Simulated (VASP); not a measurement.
# Hf2NO2 in VASP: a series of runs, part 2 of 2

VASP 6.6.1.

**3. Single point, PBE+D3(BJ) (biaxial strain +0.040, then relaxed in part)**

Input file INCAR:

```
ALGO = Normal
DIPOL = 0.5 0.5 0.500
EDIFF = 1E-6
ENCUT = 520
GGA = PE
GGA_COMPAT = F
IDIPOL = 3
ISIF = 2
ISMEAR = 0
IVDW = 12
LASPH = T
LCHARG = T
LDIPOL = T
LELF = T
LREAL = F
LVACPOTAV = T
LVHAR = T
LWAVE = F
NBANDS = 26
NELM = 120
NELMDL = -8
PREC = Accurate
SIGMA = 0.1
```

Input file KPOINTS:

```
k-points
0
Gamma
  12 12 1
```

Input file POSCAR:

```
Hf2NO2
1.0
    3.3428309516      0.0000000000      0.0000000000
   -1.6714154758      2.8949765247      0.0000000000
    0.0000000000      0.0000000000     34.0000000000
Hf N O
2 1 2
Direct
    0.3333333333      0.6666666667      0.5386197061
    0.6666666667      0.3333333333      0.4613802939
    0.0000000000      0.0000000000      0.5000000000
    0.6666666667      0.3333333333      0.5656118233
    0.3333333333      0.6666666667      0.4343881767
```

Potentials or basis: VASP PAW PBE potentials, release 64 (Hf_pv, N, O).

Command:

```bash
> cat potpaw_PBE.64/Hf_pv/POTCAR potpaw_PBE.64/N/POTCAR potpaw_PBE.64/O/POTCAR > POTCAR
> mpirun -np 1 vasp_std > vasp.out
```

OUTCAR:

```text
EDIFF = 1E-6
   ENCUT = 520
   GGA = PE
   ISIF = 2
   ISMEAR = 0
   IVDW = 12
   LASPH = T
   LREAL = F
   NELM = 120
   NELMDL = -8
   PREC = Accurate
 IVDW          = 12

 ion  position               nearest neighbor table
   1  0.333  0.667  0.539-   4 2.14   4 2.14   4 2.14   3 2.33   3 2.33   3 2.33   2 3.26   2 3.26
                             2 3.26
   2  0.667  0.333  0.461-   5 2.14   5 2.14   5 2.14   3 2.33   3 2.33   3 2.33   1 3.26   1 3.26
                             1 3.26
   3  0.000  0.000  0.500-   1 2.33   2 2.33   2 2.33   1 2.33   2 2.33   1 2.33
   4  0.667  0.333  0.566-   1 2.14   1 2.14   1 2.14
   5  0.333  0.667  0.434-   2 2.14   2 2.14   2 2.14

  LATTYP: Found a hexagonal cell.
 ALAT       =     3.3428309516
 C/A-ratio  =    10.1710198608

  Lattice vectors:

 A1 = (   3.3428309516,   0.0000000000,   0.0000000000)
 A2 = (  -1.6714154758,   2.8949765247,   0.0000000000)
 A3 = (   0.0000000000,   0.0000000000,  34.0000000000)

Analysis of symmetry for initial positions (statically):
=====================================================================
 Subroutine PRICEL returns:
 Original cell was already a primitive cell.

 Routine SETGRP: Setting up the symmetry group for a
 hexagonal supercell.

 Subroutine GETGRP returns: Found 12 space group operations
 (whereof 12 operations were pure point group operations)
 out of a pool of 24 trial point group operations.

The static configuration has the point symmetry D_3d.

Analysis of symmetry for dynamics (positions and initial velocities):
=====================================================================
 Subroutine PRICEL returns:
 Original cell was already a primitive cell.

 Routine SETGRP: Setting up the symmetry group for a
 hexagonal supercell.

 Subroutine GETGRP returns: Found 12 space group operations
 (whereof 12 operations were pure point group operations)
 out of a pool of 24 trial point group operations.

The dynamic configuration has the point symmetry D_3d.

 Subroutine INISYM returns: Found 12 space group operations
 (whereof 12 operations are pure point group operations),
 and found     1 'primitive' translations

----------------------------------------------------------------------------------------

                                     Primitive cell

  volume of cell :     329.0322

  direct lattice vectors                    reciprocal lattice vectors
     3.342830952  0.000000000  0.000000000     0.299147643  0.172712972  0.000000000
    -1.671415476  2.894976525  0.000000000     0.000000000  0.345425944  0.000000000
     0.000000000  0.000000000 34.000000000     0.000000000  0.000000000  0.029411765

  length of vectors
     3.342830952  3.342830952 34.000000000     0.345425944  0.345425944  0.029411765

  position of ions in fractional coordinates (direct lattice)
     0.333333333  0.666666667  0.538619706
     0.666666667  0.333333333  0.461380294
     0.000000000  0.000000000  0.500000000
     0.666666667  0.333333333  0.565611823
     0.333333333  0.666666667  0.434388177

  ion indices of the primitive-cell ions
   primitive index   ion index
                 1           1
[... 37 lines left out ...]
  0.333333 -0.000000  0.000000      6.000000
  0.416667 -0.000000  0.000000      6.000000
[... 11 lines left out ...]
  0.333333  0.250000  0.000000     12.000000
  0.333333  0.333333  0.000000      2.000000
   k-points           NKPTS =     19   k-points in BZ     NKDIM =     19   number of bands    NBANDS=     26
   number of dos      NEDOS =    301   number of ions     NIONS =      5
   total plane-waves  NPLWV = 200704
   dimension x,y,z NGX =    28 NGY =   28 NGZ =  256
   dimension x,y,z NGXF=    56 NGYF=   56 NGZF=  512
   ions per type =               2   1   2
   NGX,Y,Z   is equivalent  to a cutoff of  13.92, 13.92, 12.52 a.u.
   NGXF,Y,Z  is equivalent  to a cutoff of  27.85, 27.85, 25.03 a.u.
 SYSTEM =  unknown system
   PREC   = accura    normal or accurate (medium, high low for compatibility)
   ISTART =      0    job   : 0-new  1-cont  2-samecut
   ICHARG =      2    charge: 1-file 2-atom 10-const
   ISPIN  =      1    spin polarized calculation?
   LNONCOLLINEAR =      F non collinear calculations
   LSORBIT =      F    spin-orbit coupling
   LASPH  =      T    aspherical Exc in radial PAW
   ENCUT  =  520.0 eV  38.22 Ry    6.18 a.u.   6.22  6.22 63.22*2*pi/ulx,y,z
   NELM   =    120;   NELMIN=  2; NELMDL= -8     # of ELM steps
   EDIFF  = 0.1E-05   stopping-criterion for ELM
   LREAL  =      F    real-space projection
   EDIFFG = 0.1E-04   stopping-criterion for IOM
   NSW    =      0    number of steps for IOM
   IBRION =     -1    ionic relax: 0-MD 1-quasi-New 2-CG
   NFREE  =      0    steps in history (QN), initial steepest desc. (CG)
   ISIF   =      2    stress and relaxation
   ISYM   =      2    0-nonsym 1-usesym 2-fastsym
   POTIM  = 0.5000    time-step for ionic-motion
   TEBEG  =    0.0;   TEEND  =   0.0 temperature during run
   PSTRESS=    0.0 pullay stress
   NELECT =      37.0000    total number of electrons
   NUPDOWN=      -1.0000    fix difference up-down
   EMIN   =  10.00;   EMAX   =-10.00  energy-range for DOS
   EFERMI =   0.00;   METHOD = LEGACY
   ISMEAR =     0;   SIGMA  =   0.10  broadening in eV -4-tet -1-fermi 0-gaus
   EFERMI_NEDOS =   21; number of points for ismear=-14 and -15
   IALGO  =     38    algorithm
   IMIX   =      4    mixing-type and parameters
     AMIX     =   0.40;   BMIX     =  1.00
     AMIX_MAG =   1.60;   BMIX_MAG =  1.00
  volume/ion in A,a.u.               =      65.81       444.08
  Fermi-wavevector in a.u.,A,eV,Ry     =   0.790186  1.493235  8.495393  0.624394
  Thomas-Fermi vector in A             =   1.895477
   LORBIT       =      0    0 simple, 1 ext, 2 COOP (PROOUT), +10 PAW based schemes
   GGA     = PE    functional components
   LHFCALC =     F    Hartree Fock is set to
   AEXX    =    0.0000 exact exchange contribution
   IVDW    =    12    specifies the selected vdW correction
   LEPSILON=     F    determine dielectric tensor
   LRPA    =     F    only Hartree local field effects (RPA)
 non-spin polarized calculation
 Gauss-broadening in eV      SIGMA  =   0.10
  energy-cutoff  :      520.00
  volume of cell :      329.03
 maximum number of plane-waves:      8923
 NGX is ok and might be reduce to    28
   NGX = 13   NGY = 13   NGZ =127

 dipolmoment           0.000000      0.000000     -0.000000 electrons x Angstroem

 number of electron      37.0000003 magnetization

 dipolmoment           0.000000      0.000000      0.000000 electrons x Angstroem

 Free energy of the ion-electron system (eV)
  ---------------------------------------------------
  ext. energy  EPLUGINS =         0.00000000
  ---------------------------------------------------
  free energy    TOTEN  =       -50.91058434 eV

  energy without entropy =      -50.89853749  energy(sigma->0) =      -50.90456092

 E-fermi :  -2.1671     XC(G=0):  -2.5504

 val. band max:       -2.1954385421   @ k =   0.1667   0.0833   0.0000
 cond. band min:      -2.0891597779   @ k =   0.4167   0.1667   0.0000
 fundamental gap:      0.1062787642
 Fermi energy:        -2.1671037852

 k-point     1 :       0.0000    0.0000    0.0000
  band No.  band energies     occupation
      1     -34.6298      2.00000
      2     -34.2876      2.00000
      3     -34.1835      2.00000
      4     -34.1835      2.00000
      5     -34.1435      2.00000
      6     -34.1435      2.00000
[... 540 lines left out ...]
     25       2.7597      0.00000
     26       3.2222      0.00000

------------------------ aborting loop because EDIFF is reached ----------------------------------------

 vacuum level on the upper side and lower side of the slab       (xc-potential included)        -0.141        -0.141

 Edisp (eV)   -0.89069

 E8    (eV) :    -0.4189

  FORCE on cell =-STRESS in cart. coord.  units (eV):
  Direction    XX          YY          ZZ          XY          YZ          ZX
  --------------------------------------------------------------------------------------
  -------------------------------------------------------------------------------------
  Total      -7.71941    -7.71941    -0.70369     0.00000     0.00000     0.00000
  in kB     -37.58859   -37.58859    -3.42653     0.00000     0.00000     0.00000
  external pressure =      -26.20 kB  Pullay stress =        0.00 kB

 VOLUME and BASIS-vectors are now :
 -----------------------------------------------------------------------------
  energy-cutoff  :      520.00
  volume of cell :      329.03
      direct lattice vectors                 reciprocal lattice vectors
     3.342830952  0.000000000  0.000000000     0.299147643  0.172712972  0.000000000
    -1.671415476  2.894976525  0.000000000     0.000000000  0.345425944  0.000000000
     0.000000000  0.000000000 34.000000000     0.000000000  0.000000000  0.029411765

 POSITION                                       TOTAL-FORCE (eV/Angst)
 -----------------------------------------------------------------------------------
     -0.00000      1.92998     18.31307        -0.000000     -0.000000      0.041299
      1.67142      0.96499     15.68693         0.000000      0.000000     -0.041299
      0.00000      0.00000     17.00000        -0.000000      0.000000     -0.000000
      1.67142      0.96499     19.23080         0.000000      0.000000     -0.168031
     -0.00000      1.92998     14.76920        -0.000000     -0.000000      0.168031
 -----------------------------------------------------------------------------------
    total drift:                                0.000000     -0.000000      0.000000

  FREE ENERGIE OF THE ION-ELECTRON SYSTEM (eV)
  ---------------------------------------------------
  free  energy   TOTEN  =       -51.8012744726 eV

  energy  without entropy=      -51.7892276169  energy(sigma->0) =      -51.79525104

 vacuum level on the upper side and lower side of the slab         2.024         2.024
```

OSZICAR:

```text
N       E                     dE             d eps       ncg     rms          rms(c)
DAV:   1     0.266362640325E+03    0.26636E+03   -0.17472E+04  1244   0.108E+03
DAV:   2    -0.193341883902E+02   -0.28570E+03   -0.27709E+03  1422   0.260E+02
DAV:   3    -0.586024005925E+02   -0.39268E+02   -0.38929E+02  1182   0.919E+01
[... 19 lines left out ...]
DAV:  23    -0.509105645374E+02   -0.21381E-04   -0.43911E-07   946   0.194E-03    0.149E-03
DAV:  24    -0.509105785543E+02   -0.14017E-04   -0.51485E-07   960   0.185E-03    0.863E-04
DAV:  25    -0.509105816375E+02   -0.30833E-05   -0.89130E-08   916   0.913E-04    0.373E-04
DAV:  26    -0.509105838899E+02   -0.22524E-05   -0.86400E-08   886   0.817E-04    0.300E-04
DAV:  27    -0.509105843437E+02   -0.45381E-06   -0.15551E-08   806   0.426E-04
   1 F= -.51801274E+02 E0= -.51795251E+02  d E =-.120469E-01
```

Run time: 12 min. Hardware: 1 thread of AMD EPYC 7R13, shared host; peak memory 0.55 GiB.

What came out:

- Free energy: -51.8013 eV
- Largest force: 0.168 eV/Å
- Band gap on the k mesh: zero (an odd number of electrons rules out a gap without spin polarisation)
- Dispersion energy per atom: -0.178 eV
- Work function of the upper face: 4.19 eV
- Work function of the lower face: 4.19 eV

Forces in eV/Å, atoms in the order of the input:
```
Hf   0.000  0.000  0.041
Hf   0.000  0.000 -0.041
N    0.000  0.000  0.000
O    0.000  0.000 -0.168
O    0.000  0.000  0.168
```

Caveat: the cell differs from its parent crystal (biaxial strain +0.040, then relaxed in part); spin-orbit coupling is left out, which moves the levels of the heavy elements; an odd number of electrons without spin polarisation forces a metal; a magnetic or distorted state may lie lower.

**4. Single point, PBE+D3(BJ) (biaxial strain +0.070, then relaxed in part)**

Input file INCAR:

```
PREC = Accurate
ENCUT = 520
EDIFF = 1E-6
ISMEAR = 0
SIGMA = 0.1
LREAL = F
LASPH = T
NELM = 120
ALGO = Normal
ISIF = 2
LWAVE = F
LCHARG = F
LDIPOL = T
IDIPOL = 3
DIPOL = 0.5 0.5 0.500
GGA = PE
IVDW = 12
NBANDS = 26
GGA_COMPAT = F
NELMDL = -8
```

Input file KPOINTS:

```
regular mesh
0
Gamma
  12 12 1
```

Input file POSCAR:

```
Hf2NO2
1.0
    3.4392587675      0.0000000000      0.0000000000
   -1.7196293838      2.9784854629      0.0000000000
    0.0000000000      0.0000000000     34.0000000000
Hf N O
2 1 2
Direct
    0.3333333333      0.6666666667      0.5381675184
    0.6666666667      0.3333333333      0.4618324816
    0.0000000000      0.0000000000      0.5000000000
    0.6666666667      0.3333333333      0.5635563125
    0.3333333333      0.6666666667      0.4364436875
```

Potentials or basis: VASP PAW PBE potentials, release 64 (Hf_pv, N, O).

Command:

```bash
> cat potpaw_PBE.64/Hf_pv/POTCAR potpaw_PBE.64/N/POTCAR potpaw_PBE.64/O/POTCAR > POTCAR
> mpirun -np 1 vasp_std > vasp.out
```

OUTCAR:

```text
PREC = Accurate
   ENCUT = 520
   EDIFF = 1E-6
   ISMEAR = 0
   LREAL = F
   LASPH = T
   NELM = 120
   ISIF = 2
   GGA = PE
   IVDW = 12
   NELMDL = -8
 IVDW          = 12

 ion  position               nearest neighbor table
   1  0.333  0.667  0.538-   4 2.17   4 2.17   4 2.17   3 2.37   3 2.37   3 2.37   2 3.27   2 3.27
                             2 3.27
   2  0.667  0.333  0.462-   5 2.17   5 2.17   5 2.17   3 2.37   3 2.37   3 2.37   1 3.27   1 3.27
                             1 3.27
   3  0.000  0.000  0.500-   1 2.37   2 2.37   2 2.37   1 2.37   2 2.37   1 2.37
[... 761 lines left out ...]
  -------------------------------------------------------------------------------------
  Total     -12.01347   -12.01347    -0.63943     0.00000     0.00000     0.00000
  in kB     -55.26366   -55.26366    -2.94147     0.00000     0.00000     0.00000
  external pressure =      -37.82 kB  Pullay stress =        0.00 kB

 VOLUME and BASIS-vectors are now :
 -----------------------------------------------------------------------------
  energy-cutoff  :      520.00
  volume of cell :      348.29
      direct lattice vectors                 reciprocal lattice vectors
     3.439258768  0.000000000  0.000000000     0.290760326  0.167870552  0.000000000
    -1.719629384  2.978485463  0.000000000     0.000000000  0.335741105  0.000000000
     0.000000000  0.000000000 34.000000000     0.000000000  0.000000000  0.029411765

 POSITION                                       TOTAL-FORCE (eV/Angst)
 -----------------------------------------------------------------------------------
     -0.00000      1.98566     18.29770        -0.000000      0.000000      0.012865
      1.71963      0.99283     15.70230        -0.000000     -0.000000     -0.012865
      0.00000      0.00000     17.00000        -0.000000      0.000000      0.000000
      1.71963      0.99283     19.16091         0.000000     -0.000000     -0.141439
     -0.00000      1.98566     14.83909         0.000000      0.000000      0.141439
 -----------------------------------------------------------------------------------
    total drift:                                0.000000      0.000000      0.000000

  FREE ENERGIE OF THE ION-ELECTRON SYSTEM (eV)
  ---------------------------------------------------
  free  energy   TOTEN  =       -51.2618587757 eV

  energy  without entropy=      -51.2493801706  energy(sigma->0) =      -51.25561947

 vacuum level on the upper side and lower side of the slab         1.885         1.885
```

OSZICAR:

```text
N       E                     dE             d eps       ncg     rms          rms(c)
DAV:   1     0.264552600043E+03    0.26455E+03   -0.17124E+04  1244   0.107E+03
DAV:   2    -0.170606993336E+02   -0.28161E+03   -0.27438E+03  1428   0.252E+02
DAV:   3    -0.583885110440E+02   -0.41328E+02   -0.40921E+02  1216   0.919E+01
[... 19 lines left out ...]
DAV:  23    -0.504169204383E+02   -0.29613E-04   -0.55062E-07   956   0.200E-03    0.131E-03
DAV:  24    -0.504169416485E+02   -0.21210E-04   -0.11199E-06   934   0.237E-03    0.141E-03
DAV:  25    -0.504169449829E+02   -0.33344E-05   -0.11081E-07   938   0.104E-03    0.767E-04
DAV:  26    -0.504169471768E+02   -0.21938E-05   -0.72795E-08   822   0.761E-04    0.264E-04
DAV:  27    -0.504169476822E+02   -0.50545E-06   -0.17024E-08   792   0.449E-04
   1 F= -.51261859E+02 E0= -.51255619E+02  d E =-.124786E-01
```

Run time: 12 min. Hardware: 1 thread of AMD EPYC 7R13, shared host; peak memory 0.58 GiB.

Results:

```
Free energy                : -51.2619 eV
Largest force              : 0.141 eV/Å
Band gap on the k mesh     : zero (an odd number of electrons rules out a gap without spin polarisation)
Dispersion energy per atom : -0.169 eV
```

Forces on the atoms (eV/Å):
```
Hf   0.000  0.000  0.013
Hf   0.000  0.000 -0.013
N    0.000  0.000  0.000
O    0.000  0.000 -0.141
O    0.000  0.000  0.141
```

Caveat: the cell differs from its parent crystal (biaxial strain +0.070, then relaxed in part); spin-orbit coupling is left out, which moves the levels of the heavy elements; an odd number of electrons without spin polarisation forces a metal; a magnetic or distorted state may lie lower.

**5. Summary**

| level | cell | gap on the mesh (eV) | largest force (eV/Å) |
| --- | --- | --- | --- |
| PBEsol+D3(BJ) | a = 3.279, b = 3.279, c = 34.000 Å, angles 90.0, 90.0, 120.0°, 5 atoms, atomic positions A | none | 0.49 |
| PBE+D3(BJ) | a = 3.343, b = 3.343, c = 34.000 Å, angles 90.0, 90.0, 120.0°, 5 atoms, atomic positions B | none | 0.17 |
| PBE+D3(BJ) | a = 3.439, b = 3.439, c = 34.000 Å, angles 90.0, 90.0, 120.0°, 5 atoms, atomic positions C | none | 0.14 |

Alike in all rows: task single point; potentials or basis VASP PAW PBE potentials, release 64 (Hf_pv, N, O); no spin polarisation; k mesh 12 × 12 × 1; cutoff (eV) 520; smearing gaussian 0.1 eV.

Caveats: spin-orbit coupling is left out, which moves the levels of the heavy elements; an odd number of electrons without spin polarisation forces a metal; a magnetic or distorted state may lie lower; the PAW data sets were made with another functional, which shifts forces and pressure a little (at least some runs).

Total energies depend on the potentials used, so only differences within one code and one set of settings carry meaning.

The gap in the log of VASP goes by the Fermi energy; the results here count the filled bands.